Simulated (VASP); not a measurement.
Computed with PBEsol GGA, VASP's PBE PAW potentials (set 64) (plane waves; VASP).

A VASP calculation is set up with these files.

**POSCAR**
```
MnAs
1
    1.7817776362    -3.0861289549     0.0000000000
    1.7817776362     3.0861289549    -0.0000000000
    0.0000000000    -0.0000000000     5.3797315170
Mn As
2 2
Direct
  0.0000000000   0.0000000000   0.5000000000
  0.0000000000   0.0000000000   0.0000000000
  0.3333330000   0.6666670000   0.2500000000
  0.6666670000   0.3333330000   0.7500000000
```

### INCAR
```
! general
SYSTEM   =  MnAs
PREC     =  Accurate
ENCUT    =  400   ! plane-wave cut-off (eV)
LREAL    =  .FALSE.
LASPH    =  .TRUE.   ! aspherical one-centre terms

! electronic loop
EDIFF    =  1E-6
NELM     =  100   ! most electronic steps
ALGO     =  Normal   ! blocked Davidson
LMAXMIX  =  4

! smearing
ISMEAR   =  1
SIGMA    =  0.1

! functional
GGA      =  PS   ! PBEsol

! spin
ISPIN    =  2   ! spin-polarised
MAGMOM   =  3.6 3.6 0.0 0.0

! ions
IBRION   =  2   ! conjugate gradients
NSW      =  60   ! most ionic steps
ISIF     =  3
EDIFFG   =  -0.02   ! ionic stop

! output
LWAVE    =  .FALSE.
LCHARG   =  .FALSE.
LORBIT   =  10
```

### KPOINTS
```
Automatic mesh
0
Gamma
9 9 5
0 0 0
```

POTCAR, in this order: Mn_pv As (PBE.64 set). Program: vasp_std.

The moments were started parallel, and other spin orders were not tried in this run.

Q: Estimate the energy per atom (σ→0), cell moment, volume per atom, band gap (on the k-mesh).

A: 
```yaml
energy per atom (σ→0): -7.632 eV/atom
cell_moment: 4.77 μB
band gap (on the k-mesh): none (metal, semimetal or under 0.01 eV)
volume_per_atom: 14.65 Å³/atom
```

**OSZICAR**
```
...
   5 F= -.30527325E+02 E0= -.30528066E+02  d E =-.134994E-02  mag=     4.7710
       N       E                     dE             d eps       ncg     rms          rms(c)
DAV:   1    -0.305274150807E+02   -0.91382E-04   -0.21600E-03  3880   0.377E-01    0.775E-02
DAV:   2    -0.305273786123E+02    0.36468E-04   -0.37096E-04  4022   0.221E-01    0.654E-02
DAV:   3    -0.305273376986E+02    0.40914E-04   -0.12345E-04  3906   0.135E-01    0.255E-02
DAV:   4    -0.305273282837E+02    0.94149E-05   -0.16235E-05  4054   0.259E-02    0.973E-03
DAV:   5    -0.305273283896E+02   -0.10588E-06   -0.16021E-06  2826   0.117E-02
   6 F= -.30527328E+02 E0= -.30528062E+02  d E =-.135375E-02  mag=     4.7691
```

The compound is MnAs in the NiAs type structure. This run relaxes it. Symmetry was kept, so distortions that lower it aren't found. The start is the result of an earlier pass.
